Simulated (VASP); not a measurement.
# SrCrF5 (a cell with a defect): single point with r2SCAN

The system is SrCrF5 (a cell with a defect).

```xyz
7
Lattice="3.6955 2.1073 2.4131 -3.6193 2.0761 2.3228 0.0111 -4.0683 2.2646" Properties=species:S:1:pos:R:3 pbc="T T T"
Sr    0.0613   -0.1363    3.5346
F    -2.2817    1.2176    3.3305
F     0.1154   -2.4048    3.1850
F     2.4302   -1.3943    3.8109
F    -2.2593   -1.2761    3.5631
F    -0.1900    2.6765    3.8025
Cr   -3.4880    2.0303    2.3401
```

The cell was built by a generator and needn't be a form met in nature.

```json
{
 "Program": "VASP 6.6.1",
 "Task": "single point",
 "Functional": "r2SCAN",
 "Potentials or basis": "VASP PAW PBE potentials, release 64 (Sr_sv, F, Cr_pv)",
 "Cutoff": "520 eV",
 "k mesh": "4 × 4 × 4, shifted",
 "Occupations": "fermi-dirac, width 0.1 eV",
 "Spin": "no spin polarisation",
 "Dipole correction": "no",
 "Further INCAR settings": "ALGO = Normal; EDIFF = 1e-06; NBANDS = 38"
}
```

* Pressure: 4.5 GPa
* Largest force: 2.329 eV/Å
* Band gap on the k mesh: none (metal or under the smearing width)
* Valence electrons inside the program's atomic spheres: Sr 7.96; F 6.14; Cr 11.29

Forces in eV/Å, atoms in the order of the input:
```
Sr  -0.276  0.362  0.532
F    1.060 -0.655  1.278
F   -0.012 -0.612  0.551
F   -1.676  1.402 -0.807
F    1.407  0.684 -1.323
F    0.411 -1.982 -0.713
Cr  -0.915  0.801  0.482
```

Stress tensor (GPa, compression positive):
```
 6.20  1.14  3.35
 1.14  5.59 -0.48
 3.35 -0.48  1.69
```

Levels at points of the mesh, in eV from the Fermi level:
```tsv
k point	band 24	band 25	band 26	band 27	band 28	band 29	band 30	band 31	band 32	band 33
(0.00, 0.00, 0.12)	-5.48	-5.28	-4.97	-4.48	-0.30	0.01	0.11	0.87	2.50	2.81
```

It took 7 min on 1 thread of Intel(R) Xeon(R) Platinum 8488C (Sapphire Rapids) (shared host), peak memory 0.29 GiB.

Caveat: the PAW data sets were made with another functional, which shifts forces and pressure a little; an odd number of electrons without spin polarisation forces a metal; a magnetic or distorted state may lie lower; the run has no spin polarisation; semilocal functionals often make such compounds metallic where correlation or magnetic order opens a gap, which also shifts bond lengths; tetrahedron occupations give inexact forces and stress in metals. Spin polarisation is off, so any magnetic state and its effect on volume and gap are missing.
